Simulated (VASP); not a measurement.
OSZICAR of a VASP run on Au3C2:

### OSZICAR
```
       N       E                     dE             d eps       ncg     rms          rms(c)
DAV:   1    -0.110446920952E+03   -0.11045E+03   -0.28485E-03  1818   0.347E-01    0.122E-01
DAV:   2    -0.110472229490E+03   -0.25309E-01   -0.10442E-01  1820   0.210E+00    0.537E-01
DAV:   3    -0.110445777033E+03    0.26452E-01   -0.65148E-02  1884   0.171E+00    0.637E-02
DAV:   4    -0.110445795027E+03   -0.17994E-04   -0.66323E-04  1474   0.823E-02    0.246E-02
DAV:   5    -0.110445796667E+03   -0.16400E-05   -0.40609E-05  1624   0.221E-02    0.131E-02
DAV:   6    -0.110445798940E+03   -0.22731E-05   -0.52392E-06  1282   0.952E-03    0.658E-03
DAV:   7    -0.110445798796E+03    0.14432E-06   -0.17913E-06  1028   0.782E-03
   1 F= -.11802403E+03 E0= -.11802290E+03  d E =-.339534E-02
```

Which electronic solver shows in the log?

It is blocked Davidson (ALGO = Normal, or the opening steps of other solvers). The INCAR had ALGO = Normal.

Can the final energy be trusted as converged?

The run converged. It stopped with EDIFF = 1E-6, NELM = 100 (PBE GGA with D3 dispersion (Becke-Johnson damping), plane waves, VASP's PBE PAW potentials (set 64)). That holds for the electronic steps only: this is a single-point run, the atoms were not relaxed in it, and forces of up to 0.27 eV/Å remain.

The cell is no compound but a graphene layer on a four-layer gold slab, with both on one in-plane lattice and vacuum above.
